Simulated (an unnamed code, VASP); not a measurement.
# Cross-check of AgH3Pb between VASP and the unnamed code

Wanted: the spread between two codes on one cell, functional and k mesh. The cell is generated by rule, not measured, and may not be a known phase. The cell is taken from a series of runs on this material, whose earlier steps may have relaxed, scaled, displaced or heated it; both programs get it as it stands.

Method: plane waves, with VASP 6.6.1 beside it; PBEsol, in the unnamed code.

The structure was built from a prototype and need not be the compound's stable phase.

### Step 1. Starting point

The structure is orthorhombic, space group Imma (No. 74). Conventional cell: a = 5.593 Å, b = 9.434 Å, c = 5.082 Å, α = 90.00°, β = 90.00°, γ = 90.00°. Nearest to Ag lie 5 H at 1.74 to 2.01 Å. Nearest to Pb lie 4 H at 2.28 Å. Nearest to H lie 1 Ag at 1.74 Å. H has 2 Ag at 2.01 Å and 1 H at 2.17 Å and 2 Pb at 2.28 Å nearest. Farther neighbours are not listed.

As a file:

```cif
data_structure
_symmetry_space_group_name_H-M 'P 1'
_symmetry_Int_Tables_number 1
_cell_length_a 6.0438
_cell_length_b 6.0438
_cell_length_c 6.0438
_cell_angle_alpha 124.878
_cell_angle_beta 77.387
_cell_angle_gamma 130.281
_cell_volume 134.07
loop_
_atom_site_label
_atom_site_type_symbol
_atom_site_fract_x
_atom_site_fract_y
_atom_site_fract_z
_atom_site_occupancy
Ag1 Ag 0.81385 0.06385 0.75000 1
Ag2 Ag 0.18615 0.93615 0.25000 1
Pb3 Pb 0.00000 0.50000 0.50000 1
Pb4 Pb 0.50000 0.50000 0.00000 1
H5 H 0.52875 0.27875 0.25000 1
H6 H 0.47125 0.72125 0.75000 1
H7 H 0.88490 0.50000 0.88490 1
H8 H 0.11510 0.50000 0.11510 1
H9 H 0.11510 0.00000 0.61510 1
H10 H 0.88490 0.00000 0.38490 1
```

### Step 2. The unnamed code: relaxation of cell and atoms, PBEsol

The unnamed code runs on its PAW soft_1 files.

The relaxed volume is the usual yardstick between codes: in a stiff, nearly cubic crystal its relative difference is about their pressure difference at one cell divided by the bulk modulus.

Input file input.yaml:

```yaml
crystal:
  lattice:
    - [-2.7964613997, 4.7172259478, 2.5407728495]
    - [2.7964613997, -4.7172259478, 2.5407728495]
    - [2.7964613997, 4.7172259478, -2.5407728495]
  atoms:
    - { symbol: Ag, position: [0.813847283, 0.063847283, 0.75] }
    - { symbol: Ag, position: [0.186152717, 0.936152717, 0.25] }
    - { symbol: Pb, position: [0.0, 0.5, 0.5] }
    - { symbol: Pb, position: [0.5, 0.5, 0.0] }
    - { symbol: H, position: [0.5287455528, 0.2787455528, 0.25] }
    - { symbol: H, position: [0.4712544472, 0.7212544472, 0.75] }
    - { symbol: H, position: [0.8849036315, 0.5, 0.8849036315] }
    - { symbol: H, position: [0.1150963685, 0.5, 0.1150963685] }
    - { symbol: H, position: [0.1150963685, 0.0, 0.6150963685] }
    - { symbol: H, position: [0.8849036315, 0.0, 0.3849036315] }
kpoints:
  mp_grid: { grid: [10, 10, 10] }
hamiltonian:
  xc: pbesol
  pseudopotentials: { kind: paw, paw: { folder: soft_1 }, xc_functional: pbe }
scf:
  occupations: { method: methfessel_paxton, width: 0.2 }
output:
  forces: true
  stress: true
  eigenvalues: true
relax:
  adjacent_minimum: "off"
  f_tol: 0.001
  max_steps: 60
  cell: { stress_tol: 0.01 }
```

Run with:

```sh
> dft run input.yaml --threads 4 --pin off --max-ram 16384MiB --backend cpu --events-out ev --progress --plain --runs-dir out
```

Numbers of over 12 decimals in the logs are rounded to 6 here.

The log of the run:

```text
Engine: dft, aarch64-unknown-linux-gnu
Pseudopotentials: kind: paw
Pseudopotential: Ag, paw, valence charge 19, recommended cutoff 420 eV (normal), soft_1/Ag.paw
Pseudopotential: Pb, paw, valence charge 14, recommended cutoff 420 eV (normal), soft_1/Pb.paw
Pseudopotential: H, paw, valence charge 1, recommended cutoff 420 eV (normal), soft_1/H.paw
Functional definition: PBEsol
  exchange = pbesol_x
  correlation = pbesol_c
Crystal: 10 atoms, lattice volume = 134.067 Å³
Basis set: ecut = 420 eV, 2639 PW (Γ), exchange–correlation on 90×90×90 points (8 copies of the dense FFT grid, shifted against one another)
Bands: 46, of which v1, the nominal top of the filled ones, is band 36 counted from 1 (35 counted from 0)
Symmetry: 8 space group operations
Space group: Imma (ITA 74), of the structure as read, at distance tolerance 5.1e-5 Å
k-points: 171 of 1000
Non-local potential: Ag, projectors of the file, l = 0: 3, l = 1: 2, l = 2: 2, l = 3: 1
Non-local potential: Pb, projectors of the file, l = 0: 2, l = 1: 2, l = 2: 2, l = 3: 1
Non-local potential: H, projectors of the file, l = 0: 2, l = 1: 1
PAW form: soft (Blöchl's): semilocal exchange-correlation on the pseudo side does not see the compensation charge
PAW frozen core: Ag, regenerated for the run's functional, and the local potential with it (the file was generated under x = pbe(κ = 0.804, μ = 0.219515), c = pbe(β = 0.066725))
PAW frozen core: Pb, regenerated for the run's functional, and the local potential with it (the file was generated under x = pbe(κ = 0.804, μ = 0.219515), c = pbe(β = 0.066725))
PAW one-centre angular grid: Ag, 590 points (default); XC on 64 Gauss nodes
PAW one-centre angular grid: Pb, 590 points (default); XC on 64 Gauss nodes
PAW one-centre angular grid: H, 110 points (default); XC on 64 Gauss nodes
Initial density: superposition of atomic densities (chi_scale 0.1, normalization cell, long waves kept (reshape's long-wave potential 0.00 eV rms))
Initial wavefunctions: pseudopotential atomic-orbital guess
Functional: x = pbesol(κ = 0.804, μ = 0.123457), c = pbesol(β = 0.046)
SCF iter   1: F=—  HF=-38650.786001 eV  |F-HF|=—  |Δ(HF+E_count)|=         —  Δρ=5.56e-2  dr2=6.28e0  ethr=3.10e-3  ⟨swp⟩=7.5  Hψ=32894  notcnv=0
preconditioner: auto → Kerker (q_TF=auto, 2.460 Å⁻¹)  [metal: Δε(μ)=0.063 eV  Ē_g=12.586 eV  σ=0.200 eV  W_gap=0.26  n_scr=32 (ndim 8)  ℏωp=24.0 eV  f_vac=0.000  D(μ)=0.40/eV (n_scr^D=0)]
SCF iter   2: F=—  HF=-38649.333290 eV  |F-HF|=—  |Δ(HF+E_count)|=    1.45e0  S|Δr|=    0.00e0  Δρ=2.94e-2  dr2=2.32e0  ethr=3.10e-3  ⟨swp⟩=2.9  Hψ=13008  notcnv=0  defer=564
SCF iter   3: F=—  HF=-38648.551377 eV  |F-HF|=—  |Δ(HF+E_count)|=   7.82e-1  S|Δr|=    0.00e0  Δρ=9.06e-3  dr2=1.28e-1  ethr=3.10e-3  ⟨swp⟩=3.0  Hψ=11947  notcnv=0  defer=564
SCF iter   4: F=—  HF=-38648.527549 eV  |F-HF|=—  |Δ(HF+E_count)|=   2.38e-2  S|Δr|=    0.00e0  Δρ=4.34e-3  dr2=4.37e-2  ethr=1.78e-4  ⟨swp⟩=2.2  Hψ=15301  notcnv=0  defer=527
SCF iter   5: F=—  HF=-38648.518470 eV  |F-HF|=—  |Δ(HF+E_count)|=   9.08e-3  S|Δr|=    0.00e0  Δρ=1.15e-3  dr2=3.42e-3  ethr=6.07e-5  ⟨swp⟩=2.0  Hψ=9743  notcnv=0  defer=527
SCF iter   6: F=—  HF=-38648.518055 eV  |F-HF|=—  |Δ(HF+E_count)|=   4.16e-4  S|Δr|=    0.00e0  Δρ=4.25e-4  dr2=4.63e-4  ethr=4.75e-6  ⟨swp⟩=2.0  Hψ=10154  notcnv=0  defer=527
SCF iter   7: F=—  HF=-38648.518024 eV  |F-HF|=—  |Δ(HF+E_count)|=   3.02e-5  S|Δr|=    0.00e0  Δρ=1.37e-4  dr2=3.95e-5  ethr=6.43e-7  ⟨swp⟩=2.0  Hψ=10368  notcnv=0  defer=527
SCF iter   8: F=—  HF=-38648.518053 eV  |F-HF|=—  |Δ(HF+E_count)|=   2.84e-5  S|Δr|=    0.00e0  Δρ=3.68e-5  dr2=3.34e-6  ethr=5.49e-8  ⟨swp⟩=2.0  Hψ=10449  notcnv=0  defer=527
SCF iter   9: F=—  HF=-38648.518053 eV  |F-HF|=—  |Δ(HF+E_count)|=   3.40e-7  S|Δr|=    0.00e0  Δρ=1.17e-5  dr2=3.19e-7  ethr=4.63e-9  ⟨swp⟩=2.0  Hψ=10171  notcnv=0  defer=527
SCF iter  10: F=-38648.518053 eV  HF=-38648.518053 eV  |F-HF|=7.71e-10  |Δ(HF+E_count)|=   2.32e-8  S|Δr|=    0.00e0  Δρ=3.48e-6  dr2=1.96e-8  ethr=1.39e-10  ⟨swp⟩=12.5  Hψ=39848  notcnv=0
SCF 1 converged in 10 iterations: F = -38648.518053 eV  dr2 = 1.96e-8
  greatest PAW one-centre occupation: 1.001 electrons in one spin orbital (limit 2), on the Ag atom at site 1 (counted from 0), in its partial waves of l = 0
relax step   1: F+E_penalty+E_count = -38648.51805254 eV  Δ(F+E_penalty+E_count) = +0.000e0 eV  max|allowed force component| = 5.695e-3 eV/Å  Δτ_max = 0.0000 Å  P = +0.026 GPa  Ω = 134.067 Å³  (10 SCF iters, dr2 threshold 1.00e-7 eV, accepted)
[...]
relax step   3: F+E_penalty+E_count = -38648.51799354 eV  Δ(F+E_penalty+E_count) = -1.005e-4 eV  max|allowed force component| = 9.711e-3 eV/Å  Δτ_max = 0.0022 Å  P = +0.001 GPa  Ω = 134.200 Å³  energy of the carried Pulay correction = -7.723e-5 eV  (6 SCF iters, dr2 threshold 7.40e-9 eV, accepted)
[...]
relax step   4: F+E_penalty+E_count = -38648.51800103 eV  Δ(F+E_penalty+E_count) = -7.485e-6 eV  max|allowed force component| = 6.428e-4 eV/Å  Δτ_max = 0.0010 Å  P = -0.002 GPa  Ω = 134.212 Å³  energy of the carried Pulay correction = -8.453e-5 eV  (5 SCF iters, dr2 threshold 5.89e-9 eV, accepted)
[...]
relax step   5: F+E_penalty+E_count = -38648.51808244 eV  Δ(F+E_penalty+E_count) = -8.142e-5 eV  max|allowed force component| = 6.344e-4 eV/Å  Δτ_max = 0.0000 Å  P = -0.002 GPa  Ω = 134.212 Å³  stress off target by 5.01e-3 GPa  SCF on the basis re-selected at this cell (its energy is not comparable with the rows above)  (6 SCF iters)
basis re-selected at this cell: Δ(F+E_penalty+E_count) = -8.142e-5 eV, ΔP = +0.000 GPa vs the last step (what re-selecting the basis moved, of the pressure what is left beyond the Pulay correction that the steps carried, after the strain that the cell walked since its last selection, with what the two solves' SCF thresholds leave and, on support functions, any second-order correction that the steps lacked; it is no m [...]
SCF converged after 6 iterations
Stability not checked: this state was not tested for a lower state beside it, because cold or Methfessel-Paxton smearing, or corrected tetrahedra, fill the levels in a way that the test cannot read (fill_not_monotonic; see scf.lower_state_search)
Free energy (F): -38648.518082 eV
Harris-Foulkes:  -38648.518082 eV  (|F-HF|=7.28e-12)
Internal energy: -38648.518878 eV  (E = F + TS)
E sigma→0 (E₀):  -38648.518281 eV
Entropy (-TS):   0.000795 eV (0.080 meV/atom)
Fermi energy:    9.165142 eV
--- Per-component energies (eV) ---
  E_band       = -894.467822
  E_kinetic    = 1592.964216
  E_local      = -8397.431624  (includes V_loc(G=0)·N_el)
  E_nonlocal   = 686.510203
  E_hartree    = 3751.613368
  E_xc         = -775.436096
  E_vxc        = -743.988357  (∫ρ·V_xc dr)
  E_paw        = -28259.440555  (= ΣΔE_a)
  E_vpaw       = -1535.744650  (= ΣTr[D̂ρ^β])
  E_aug_tail   = -0.004313  (compensation charges beyond the density's cutoff)
  E_ewald      = -7248.063897
  E_core_change = 0.769821  (= ΣΔE_core)
  E_smearing   = 0.000795  (= −TS)
  E_closure    = 0.000000  (closes the sum)
  Σ components = -38648.518082   (vs F -38648.518082, Δ=0.00e0)
--- Forces (eV/Å), atoms counted from 1 ---
  atom   1  Ag     0.00000000     0.00000000    -0.00063437
  atom   2  Ag     0.00000000     0.00000000     0.00063437
  atom   3  Pb     0.00000000     0.00000000    -0.00000000
  atom   4  Pb     0.00000000     0.00000000     0.00000000
  atom   5  H      0.00000000     0.00000000    -0.00037190
  atom   6  H      0.00000000     0.00000000     0.00037190
  atom   7  H      0.00000000    -0.00004446    -0.00000000
  atom   8  H     -0.00000000     0.00004446     0.00000000
  atom   9  H      0.00000000     0.00004446    -0.00000000
  atom  10  H      0.00000000    -0.00004446     0.00000000
  max |Σ_I F_I| component: 4.61e-19 eV/Å
--- Stress (GPa, compression-positive) ---
        0.003680       0.000000       0.000000
        0.000000      -0.004333       0.000000
        0.000000       0.000000      -0.005014
  P = ⅓ Tr σ = -0.0019 GPa (-0.019 kbar)
--- Band table (eV; the first three rows and the last of 171) ---
  k-point 0: bands = [... 32 lower, 6.6902, 7.2150, 7.3230, 7.4488, 8.7922, 9.7563, 10.5543, 11.2308, ... 6 higher]
  k-point 1: bands = [... 32 lower, 6.5559, 7.2476, 7.2858, 7.6941, 8.9493, 9.9169, 10.5537, 11.3064, ... 6 higher]
  k-point 2: bands = [... 32 lower, 6.9050, 7.2521, 7.3179, 7.8074, 9.3340, 10.3930, 10.6970, 11.0525, ... 6 higher]
  k-point 170: bands = [... 32 lower, 6.0840, 7.5882, 9.6794, 9.9172, 10.8575, 11.2570, 11.6050, 11.9266, ... 6 higher]
--- Relaxed structure (4 steps of the walk, 4 accepted, 1 SCFs on fresh bases) ---
  F+E_penalty+E_count = -38648.51808244 eV   max|allowed force component| = 6.344e-4 eV/Å   (the final SCF, on the basis selected at the relaxed cell)
  cell:  # Å, volume = 134.2125 Å³
    - [-2.797427, 4.717351, 2.542588]
    - [2.797427, -4.717351, 2.542588]
    - [2.797427, 4.717351, -2.542588]
  atoms:
    - { symbol: Ag, position: [0.814552, 0.064552, 0.750000] }
    - { symbol: Ag, position: [0.185448, 0.935448, 0.250000] }
    - { symbol: Pb, position: [0, 0.5, 0.5] }
    - { symbol: Pb, position: [0.500000, 0.500000, 0] }
    - { symbol: H, position: [0.527946, 0.277946, 0.250000] }
    - { symbol: H, position: [0.472054, 0.722054, 0.75] }
    - { symbol: H, position: [0.884882, 0.5, 0.884882] }
    - { symbol: H, position: [0.115118, 0.5, 0.115118] }
    - { symbol: H, position: [0.115118, 2.7755575615628914e-17, 0.615118] }
    - { symbol: H, position: [0.884882, -2.7755575615628914e-17, 0.384882] }
```

The job ended after 71 s (4 threads of Arm Neoverse V1, shared host; peak memory 1 GiB).

The column dr2 measures how far the density is from self-consistency, as an energy; F and HF (Harris–Foulkes) agree once it is small.

[end of part 1 of 2]

[Lines on the potential files, build, host, timing and source positions are cut from VASP's logs without a mark.]

[Logs are printed without paths, hosts, clocks, repeated set-up lines and the standing remarks that a program may print on its own settings, such as how far it seeks lower states.]

[Hosts, paths, dates, database ids (printed as entryN), source tags and the programs' standing remarks are cut or masked in the printed files.]

[VASP runs that did not converge can be left out without a line of their own.]
